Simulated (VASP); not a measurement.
These are PBE GGA, VASP's PBE PAW potentials (set 64) (plane waves; VASP) values and carry that method's errors.

Input for VASP

INCAR:
```
SYSTEM = GeSi215
PREC = Normal
ENCUT = 400
EDIFF = 1E-6
NELM = 100
ALGO = Fast
LREAL = Auto
LASPH = .TRUE.
ISMEAR = 0
SIGMA = 0.05
GGA = PE
LMAXMIX = 4
LWAVE = .FALSE.
LCHARG = .FALSE.
NELMIN = 4
ISYM = 0
NELECT = 865.0
ISPIN = 2
NUPDOWN = 1
MAGMOM = 216*0.0046
LORBIT = 11
LHYPERFINE = .TRUE.
```

### KPOINTS
```
Automatic mesh
0
Gamma
 1 1 1
0 0 0
```

**POSCAR**
```
GeSi215
1.0
 16.4056120506   0.0000000000   0.0000000000
  0.0000000000  16.4056120506   0.0000000000
  0.0000000000   0.0000000000  16.4056120506
Si Ge
215 1
Cartesian
 10.9383759580  16.4054974082  16.4054996361
 12.3045903323   1.3674239190   1.3673923431
 13.6717706509   2.7339479443   0.0001777056
 15.0382086189   4.1013883345   1.3673421666
 13.6717410814   0.0001816823   2.7338820479
 15.0384495747   1.3670829005   4.1012053628
  5.4677305167  16.4049043798  16.4052971071
  6.8354347453   1.3656564456   1.3656432391
  8.2026487365   2.7347384782  16.4045678318
  9.5700894385   4.1008263012   1.3664609506
 10.9366641046   5.4687391748  16.4054720090
 12.3069550684   6.8350984122   1.3643956547
 13.6716762137   8.2025981252  16.4041500202
 15.0387000703   9.5695527568   1.3670445114
  8.2027242040  16.4050436650   2.7350824186
  9.5696063326   1.3672875621   4.1013884953
 10.9368355416   2.7345096347   2.7346318516
 12.3062671105   4.1000182560   4.1004581511
 13.6719713621   5.4683270970   2.7340811759
 15.0381164587   6.8352540605   4.1016575506
 10.9364961111   0.0002534519   5.4687117872
 12.3060824145   1.3652697063   6.8354385793
 13.6722837512   2.7336895050   5.4685059559
 15.0381662613   4.1017663871   6.8353510340
 13.6710322376  16.4043875226   8.2025226249
 15.0382868441   1.3666466949   9.5696141351
  0.0000024690   0.0000236684  16.4056095110
  1.3671370046   1.3671503161   1.3671383318
  2.7342043542   2.7342435619  16.4051476602
  4.1016456270   4.1013094482   1.3661720609
  5.4683926522   5.4684772296  16.4045145791
  6.8354210663   6.8357928076   1.3657029998
  8.2031709747   8.2030019050  16.4047158301
  9.5697022578   9.5701014096   1.3666929883
 10.9366120200  10.9367240228  16.4048287318
 12.3040704975  12.3040562180   1.3660070812
 13.6716334032  13.6716475383  16.4053091062
 15.0386055199  15.0385700788   1.3669969663
  2.7341894546  16.4052372545   2.7341828415
  4.1014906235   1.3663297254   4.1014124426
  5.4677502314   2.7309332162   2.7309393995
  6.8360166721   4.0954081494   4.0950592791
  8.2024403967   5.4671104880   2.7318767965
  9.5804962810   6.8317146580   4.0898778241
 10.9419564221   8.2031629540   2.7278532118
 12.3042803860   9.5688175737   4.1013564683
 13.6716302090  10.9371459456   2.7345443654
 15.0396024249  12.3044554043   4.1014512123
  5.4684711530  16.4047512022   5.4684936320
  6.8355415491   1.3662097725   6.8356053752
  8.2026284428   2.7331692306   5.4678122216
  9.5785175723   4.0914986379   6.8334811716
 10.9390844278   5.4672494418   5.4680698603
 12.3053864376   6.8355112020   6.8357049687
 13.6724395044   8.2027790791   5.4685543311
 15.0386124168   9.5698364459   6.8357322890
  8.2030833786  16.4050059649   8.2030180219
  9.5698559554   1.3669760212   9.5699764284
 10.9412092564   2.7288967023   8.2032863947
 12.3038034945   4.1016956953   9.5687604362
 13.6723635497   5.4684654078   8.2028771994
 15.0385386326   6.8357498331   9.5698453147
 10.9365839632  16.4050126371  10.9366236877
 12.3040662402   1.3659926459  12.3040501004
 13.6714073765   2.7347071648  10.9370655827
 15.0397573317   4.1016361052  12.3042394736
 13.6716405413  16.4053344348  13.6716410843
 15.0385692881   1.3669626506  15.0385612903
 16.4046384645   5.4676335973  16.4045477447
  1.3648178564   6.8356088154   1.3648234113
  2.7355197086   8.2027960015  16.4053290193
  4.1019393991   9.5702448291   1.3672764605
  5.4688383647  10.9369642321  16.4053473657
  6.8355825189  12.3057826249   1.3656745394
  8.2025155853  13.6708096397  16.4045910441
  9.5696661015  15.0383983547   1.3666933017
 16.4051325933   2.7342327031   2.7341973342
  1.3661179191   4.1013196196   4.1015578439
  2.7300022240   5.4676544488   2.7300596978
  4.0931222652   6.8389810973   4.0935950208
  5.4690045946   8.2038351641   2.7332550959
  6.8362811896   9.5770233311   4.0931467735
  8.2029756659  10.9406323875   2.7300943202
  9.5686613070  12.3039008175   4.1013714630
 10.9370386119  13.6714457771   2.7345855599
 12.3041504847  15.0398926829   4.1015665307
 16.4051685741  16.4048353991   5.4676745916
  1.3654920827   1.3655195785   6.8354553262
  2.7308090126   2.7308160391   5.4677222795
  4.0946326036   4.0951960691   6.8368046435
  5.4394894269   5.4437214678   5.4401814419
  8.2321670278   8.2265754144   5.4373539445
  9.5779654184   9.5761227680   6.8343279161
 10.9408155578  10.9408704001   5.4679168714
 12.3058300683  12.3059154218   6.8365696281
 13.6718952761  13.6720874220   5.4687072134
 15.0388028646  15.0385495489   6.8357149876
  2.7353115394  16.4052348478   8.2027359701
  4.1017503490   1.3675418360   9.5696152228
  5.4683603741   2.7335265842   8.2029290083
  6.8349670886   4.0924146009   9.5771620487
  8.2286168172   5.4382304242   8.2265644489
  9.5762190656   6.8344136699   9.5755528567
 10.9377303529   8.2021993228   8.2028142773
 12.3033475284   9.5691201490   9.5693959191
 13.6716201294  10.9363401331   8.2032113407
 15.0379924881  12.3038935055   9.5701173936
  5.4687623936   0.0002329334  10.9365837154
  6.8356066712   1.3657296737  12.3055996498
  8.2031502708   2.7301737118  10.9403209417
  9.5686545544   4.1016840900  12.3036291947
 10.9399777675   5.4681664778  10.9399255747
 12.3052683598   6.8363925230  12.3052553912
 13.6716742450   8.2031292979  10.9365505827
 15.0381515454   9.5700155984  12.3039268729
  8.2024923057  16.4045993879  13.6706710927
  9.5696272071   1.3665487879  15.0381870898
 10.9370448362   2.7347068695  13.6713599266
 12.3041904799   4.1016729522  15.0398098214
 13.6715997438   5.4688285788  13.6716345500
 15.0384688726   6.8356490239  15.0383763630
 16.4054763795  10.9382992454  16.4054745880
  1.3673847670  12.3047810377   1.3673860188
  2.7338787996  13.6717960189   0.0001445663
  4.1012349290  15.0378724860   1.3677176582
 16.4056066433   8.2028294345   2.7357690968
  1.3676919195   9.5702514422   4.1024314132
  2.7350330607  10.9368569312   2.7350648745
  4.1040532277  12.3002179036   4.1042395020
  5.4681195840  13.6705428992   2.7352963101
  6.8352872835  15.0381325690   4.1016791831
 16.4045819619   5.4685133614   5.4683955002
  1.3660270960   6.8358612076   6.8355574314
  2.7337486735   8.2040869312   5.4697019972
  4.0945103982   9.5756778035   6.8377672395
  5.4698380752  10.9334060320   5.4707745715
  6.8353911769  12.3041196749   6.8353413449
  8.2027148577  13.6719424964   5.4685134811
  9.5698645520  15.0384947820   6.8357811826
 16.4047483033   2.7349042717   8.2026555005
  1.3666441816   4.1011344856   9.5702526202
  2.7326953102   5.4679205347   8.2032409414
  4.0914449177   6.8321496085   9.5804449807
  5.4407960339   8.2263724212   8.2331618821
  6.8356722494   9.5770583522   9.5788130866
  8.2023357781  10.9363738565   8.2018724984
  9.5690775354  12.3026900768   9.5687679402
 10.9363112149  13.6714720819   8.2032839470
 12.3037692708  15.0380117696   9.5700886215
 16.4054990569  16.4055001824  10.9383728852
  1.3673801308   1.3674142299  12.3045983185
  2.7346789652   2.7345333162  10.9368275914
  4.1014465400   4.1001730298  12.3054258980
  5.4687101368   5.4670040746  10.9383790816
  6.8357427968   6.8353027573  12.3052911997
  8.2033896320   8.2019108990  10.9379532067
  9.5699116525   9.5690763247  12.3036690964
 10.9366482125  10.9366909261  10.9365872984
 12.3043106494  12.3044490192  12.3043154251
 13.6713728739  13.6713814146  10.9372394018
 15.0381350053  15.0381507744  12.3045139051
  2.7338780925   0.0001737322  13.6717368061
  4.1012077334   1.3670451348  15.0384902065
  5.4685847389   2.7336821652  13.6722294634
  6.8353725845   4.1017891515  15.0381570298
  8.2028896463   5.4684278832  13.6723106859
  9.5698558816   6.8357166069  15.0385069648
 10.9368454194   8.2030659952  13.6719418484
 12.3040544626   9.5700465772  15.0382829478
 13.6713737959  10.9371999726  13.6713662017
 15.0381285185  12.3045786892  15.0381260839
  0.0001568918  13.6718018150   2.7338714170
  1.3676687744  15.0379383807   4.1012174406
 16.4053335374  10.9369811676   5.4688331461
  1.3661303644  12.3053418701   6.8356452244
  2.7351720802  13.6706667124   5.4680899128
  4.1016923650  15.0380813458   6.8352201041
 16.4047741947   8.2030179973   8.2031308581
  1.3668580337   9.5701023743   9.5696163219
  2.7308942709  10.9398673807   8.2029060963
  4.1012766763  12.3039508448   9.5685642350
  5.4686004489  13.6719511832   8.2027226914
  6.8357602261  15.0385414133   9.5698472900
 16.4053930455   5.4687587516  10.9367634356
  1.3646754688   6.8351573789  12.3066902506
  2.7283315765   8.2030534843  10.9415880620
  4.1012541268   9.5687554424  12.3043843795
  5.4677818909  10.9412702246  10.9412124818
  6.8367054781  12.3062300519  12.3061606151
  8.2033850384  13.6712956133  10.9360464530
  9.5700865084  15.0378723022  12.3036521905
  0.0001835132   2.7339445040  13.6717732643
  1.3674738315   4.1014120669  15.0380809340
  2.7343827373   5.4682776783  13.6716710606
  4.1016748996   6.8352150955  15.0381081362
  5.4685953025   8.2027334518  13.6724129963
  6.8357511489   9.5698536291  15.0385978027
  8.2032885521  10.9362594224  13.6715863093
  9.5701076930  12.3038259735  15.0379191173
 10.9372405896  13.6713789751  13.6713749541
 12.3045241487  15.0381654065  15.0381392396
 16.4048882120  13.6706285070   8.2024665801
  1.3667863608  15.0385065940   9.5696661605
 16.4048495637  10.9367171308  10.9366196257
  1.3660215394  12.3040620404  12.3040770302
  2.7345413057  13.6714870635  10.9370323761
  4.1015858499  15.0398324726  12.3041986532
 16.4042084389   8.2025872811  13.6714527052
  1.3669237004   9.5695798211  15.0385864369
  2.7345069212  10.9371528835  13.6716807678
  4.1014896540  12.3044235577  15.0396334332
  5.4686801589  13.6722799927  13.6721392653
  6.8357581918  15.0388074943  15.0387349602
 16.4053247014  13.6716387662  13.6716259747
  1.3670027476  15.0385911879  15.0385931074
  6.8354035008   6.8356603405   6.8338706868
```

POTCAR, in this order: Si Ge (PBE.64 set). Program: vasp_gam. Read from the step before: WAVECAR.

The run wrote:

### OSZICAR
```
       N       E                     dE             d eps       ncg     rms          rms(c)
DAV:   1    -0.116135895867E+04   -0.11614E+04   -0.21758E-05  3228   0.776E-03    0.482E-03
RMM:   2    -0.116135895627E+04    0.23963E-05   -0.11989E-05  2325   0.333E-03    0.176E-03
RMM:   3    -0.116135895656E+04   -0.28243E-06   -0.32708E-06  1869   0.171E-03    0.172E-03
RMM:   4    -0.116135895655E+04    0.60390E-08   -0.30224E-07  1490   0.706E-04
   1 F= -.11613590E+04 E0= -.11613283E+04  d E =-.613524E-01  mag=     1.0000
```

### OUTCAR
```
------------------------ aborting loop because EDIFF is reached ----------------------------------------
  FORCE on cell =-STRESS in cart. coord.  units (eV):
  Direction    XX          YY          ZZ          XY          YZ          ZX
  --------------------------------------------------------------------------------------
  Total       12.0021362     11.9997041     11.9981981     -0.0162535     -0.0282395     -0.0139441
  in kB        4.3550367      4.3541542      4.3536077     -0.0058977     -0.0102468     -0.0050597
  external PRESSURE =       4.3542662 kB  Pullay stress =       0.0000000 kB
  volume of cell :     4415.47
      direct lattice vectors                 reciprocal lattice vectors
    16.405612051  0.000000000  0.000000000     0.060954751  0.000000000  0.000000000
     0.000000000 16.405612051  0.000000000     0.000000000  0.060954751  0.000000000
     0.000000000  0.000000000 16.405612051     0.000000000  0.000000000  0.060954751
 POSITION                                       TOTAL-FORCE (eV/Angst)
 -----------------------------------------------------------------------------------
     10.93838     16.40550     16.40550         0.000039     -0.000263     -0.000683
     12.30459      1.36742      1.36739        -0.000580     -0.001596     -0.001410
     13.67177      2.73395      0.00018        -0.000232     -0.000083      0.000014
     15.03821      4.10139      1.36734         0.002479     -0.003194     -0.001399
     13.67174      0.00018      2.73388         0.000133     -0.000389     -0.000552
     15.03845      1.36708      4.10121         0.001622     -0.000583     -0.001605
      5.46773     16.40490     16.40530        -0.002637     -0.006564     -0.003158
      6.83543      1.36566      1.36564         0.004385     -0.008335     -0.008093
      8.20265      2.73474     16.40457         0.002254      0.000003      0.000069
      9.57009      4.10083      1.36646         0.000227      0.000075      0.000808
     10.93666      5.46874     16.40547         0.002288     -0.001664     -0.002606
     12.30696      6.83510      1.36440         0.005721     -0.003283     -0.007060
     13.67168      8.20260     16.40415         0.001416      0.001221     -0.000532
     15.03870      9.56955      1.36704         0.001958      0.001995      0.001217
      8.20272     16.40504      2.73508         0.001178     -0.002731     -0.001476
      9.56961      1.36729      4.10139         0.003340     -0.002196     -0.001926
     10.93684      2.73451      2.73463        -0.000350     -0.001355     -0.002069
     12.30627      4.10002      4.10046        -0.000911      0.000139      0.000661
     13.67197      5.46833      2.73408         0.003433     -0.000244     -0.003224
     15.03812      6.83525      4.10166         0.001243      0.001298     -0.000636
     10.93650      0.00025      5.46871         0.002117     -0.004422     -0.001284
     12.30608      1.36527      6.83544         0.006002     -0.007491     -0.003267
     13.67228      2.73369      5.46851         0.002396     -0.001318     -0.001449
     15.03817      4.10177      6.83535         0.000585     -0.001373      0.000058
     13.67103     16.40439      8.20252         0.002779     -0.004602      0.001023
     15.03829      1.36665      9.56961         0.000225      0.001603      0.002767
      0.00000      0.00002     16.40561         0.000275      0.000070      0.000270
      1.36714      1.36715      1.36714         0.001066      0.001805      0.000936
      2.73420      2.73424     16.40515        -0.002528     -0.002477     -0.003392
      4.10165      4.10131      1.36617        -0.005041     -0.000474     -0.007021
      5.46839      5.46848     16.40451        -0.000352     -0.000677     -0.001612
      6.83542      6.83579      1.36570         0.001058     -0.000657      0.000444
      8.20317      8.20300     16.40472        -0.001440      0.001007     -0.000919
      9.56970      9.57010      1.36669         0.002814      0.000097     -0.004741
     10.93661     10.93672     16.40483         0.001757      0.001605     -0.001693
     12.30407     12.30406      1.36601        -0.000151     -0.000308      0.001091
     13.67163     13.67165     16.40531        -0.000476     -0.000314      0.000337
     15.03861     15.03857      1.36700        -0.000953     -0.000158      0.000126
      2.73419     16.40524      2.73418        -0.001703     -0.004437     -0.001813
      4.10149      1.36633      4.10141        -0.003404     -0.008782     -0.002529
      5.46775      2.73093      2.73094         0.000015     -0.003241     -0.002815
      6.83602      4.09541      4.09506        -0.003590     -0.001562     -0.003064
      8.20244      5.46711      2.73188         0.004130      0.005216      0.008201
      9.58050      6.83171      4.08988        -0.010300      0.015063      0.011820
     10.94196      8.20316      2.72785         0.003593      0.001565     -0.002284
     12.30428      9.56882      4.10136         0.003217     -0.000666     -0.004591
     13.67163     10.93715      2.73454         0.001471      0.000298     -0.002458
     15.03960     12.30446      4.10145         0.000206     -0.000538     -0.000149
      5.46847     16.40475      5.46849        -0.000283     -0.003186     -0.000736
      6.83554      1.36621      6.83561         0.001422     -0.000976      0.000655
      8.20263      2.73317      5.46781        -0.001302      0.003995      0.002078
      9.57852      4.09150      6.83348         0.001507      0.006916      0.010132
     10.93908      5.46725      5.46807        -0.001228     -0.005055     -0.007203
     12.30539      6.83551      6.83570         0.001049     -0.002704     -0.004118
     13.67244      8.20278      5.46855        -0.000472      0.000056     -0.000223
     15.03861      9.56984      6.83573        -0.001337      0.000562      0.000117
      8.20308     16.40501      8.20302        -0.000780     -0.002439      0.000030
      9.56986      1.36698      9.56998         0.001753     -0.007751      0.001431
     10.94121      2.72890      8.20329         0.003513     -0.005001      0.000564
     12.30380      4.10170      9.56876         0.007548     -0.006868      0.000702
     13.67236      5.46847      8.20288         0.000369      0.000392     -0.000221
     15.03854      6.83575      9.56985        -0.001101     -0.000385      0.001148
     10.93658     16.40501     10.93662         0.001941     -0.003448      0.001972
     12.30407      1.36599     12.30405        -0.000245      0.002195     -0.000205
     13.67141      2.73471     10.93707         0.002170     -0.002368      0.000546
     15.03976      4.10164     12.30424        -0.002702     -0.002311      0.000593
     13.67164     16.40533     13.67164        -0.000638     -0.000040     -0.000827
     15.03857      1.36696     15.03856        -0.000250      0.001216     -0.000282
     16.40464      5.46763     16.40455        -0.003731     -0.002985     -0.004164
      1.36482      6.83561      1.36482        -0.003415      0.002949     -0.003548
      2.73552      8.20280     16.40533        -0.002167      0.001113     -0.003417
      4.10194      9.57024      1.36728        -0.003120      0.001772     -0.002207
      5.46884     10.93696     16.40535        -0.001371      0.001281     -0.000452
      6.83558     12.30578      1.36567        -0.004477      0.006627     -0.006506
      8.20252     13.67081     16.40459         0.001674      0.003897     -0.003920
      9.56967     15.03840      1.36669         0.001428      0.000441      0.001021
     16.40513      2.73423      2.73420        -0.003194     -0.002788     -0.002767
      1.36612      4.10132      4.10156        -0.006745     -0.000882     -0.004113
      2.73000      5.46765      2.73006        -0.002449      0.005492     -0.002978
      4.09312      6.83898      4.09360        -0.002120     -0.008652     -0.005776
      5.46900      8.20384      2.73326        -0.001518     -0.003324      0.001412
      6.83628      9.57702      4.09315         0.009076     -0.007074      0.006255
      8.20298     10.94063      2.73009         0.004821      0.007911     -0.016266
      9.56866     12.30390      4.10137         0.003348      0.007129     -0.002415
     10.93704     13.67145      2.73459         0.001164      0.002565     -0.001808
     12.30415     15.03989      4.10157        -0.000816     -0.001206     -0.001173
     16.40517     16.40484      5.46767        -0.002987     -0.006550     -0.002481
      1.36549      1.36552      6.83546        -0.006769     -0.007674      0.003751
      2.73081      2.73082      5.46772        -0.002098     -0.002263      0.001275
      4.09463      4.09520      6.83680        -0.001607     -0.001741     -0.003452
      5.43949      5.44372      5.44018         0.005093     -0.004498      0.005057
      8.23217      8.22658      5.43735        -0.006514      0.010060      0.010426
      9.57797      9.57612      6.83433        -0.009727     -0.002281     -0.009074
     10.94082     10.94087      5.46792         0.010676      0.007601     -0.003332
     12.30583     12.30592      6.83657         0.007179      0.005772      0.004984
     13.67190     13.67209      5.46871         0.003951      0.004023     -0.002467
...
```
(Selected blocks of OUTCAR.)

**OUTCAR**
```
 val. band max:        5.6207921293   @ k =   0.0000   0.0000   0.0000

 cond. band min:       6.3327431857   @ k =   0.0000   0.0000   0.0000


 Fermi energy:         6.3097523062

 spin component 1

 k-point     1 :       0.0000    0.0000    0.0000
  band No.  band energies     occupation
      1      -6.2103      1.00000
      2      -5.7490      1.00000
      3      -5.7320      1.00000
      4      -5.7319      1.00000
      5      -5.7316      1.00000
      6      -5.7313      1.00000
      7      -5.7311      1.00000
      8      -5.3084      1.00000
      9      -5.2762      1.00000
     10      -5.2761      1.00000
     11      -5.2755      1.00000
     12      -5.2751      1.00000
     13      -5.2749      1.00000
     14      -5.2747      1.00000
     15      -5.2742      1.00000
     16      -5.2740      1.00000
     17      -5.2740      1.00000
     18      -5.2736      1.00000
     19      -5.2735      1.00000
     20      -4.8781      1.00000
     21      -4.8576      1.00000
     22      -4.8574      1.00000
     23      -4.8570      1.00000
     24      -4.8559      1.00000
     25      -4.8555      1.00000
     26      -4.8550      1.00000
     27      -4.8543      1.00000
     28      -4.3564      1.00000
     29      -4.3372      1.00000
     30      -4.3370      1.00000
     31      -4.3361      1.00000
     32      -4.3359      1.00000
     33      -4.3346      1.00000
     34      -4.0419      1.00000
     35      -3.9628      1.00000
     36      -3.9622      1.00000
     37      -3.9620      1.00000
     38      -3.9615      1.00000
     39      -3.9612      1.00000
     40      -3.9611      1.00000
     41      -3.9608      1.00000
     42      -3.9607      1.00000
     43      -3.9605      1.00000
     44      -3.9601      1.00000
     45      -3.9600      1.00000
     46      -3.9599      1.00000
     47      -3.9596      1.00000
     48      -3.9595      1.00000
     49      -3.9590      1.00000
...
```

The cell is charged, with a uniform compensating background.  The supercell is sampled at Γ alone, which is coarse: total energies, pressure and levels can be off, energies of defects by several tenths of an eV.

The cell is a supercell with a defect, built from Si (diamond): Ge_Si, charge -1. Ge has as many valence electrons as Si, and the added electron isn't bound to it here: it is spread over the cell in conduction-band levels, which the smearing fills only in part. The printed "cond. band min" is thus a partly filled level, and the run doesn't show a localised charge state of the defect.
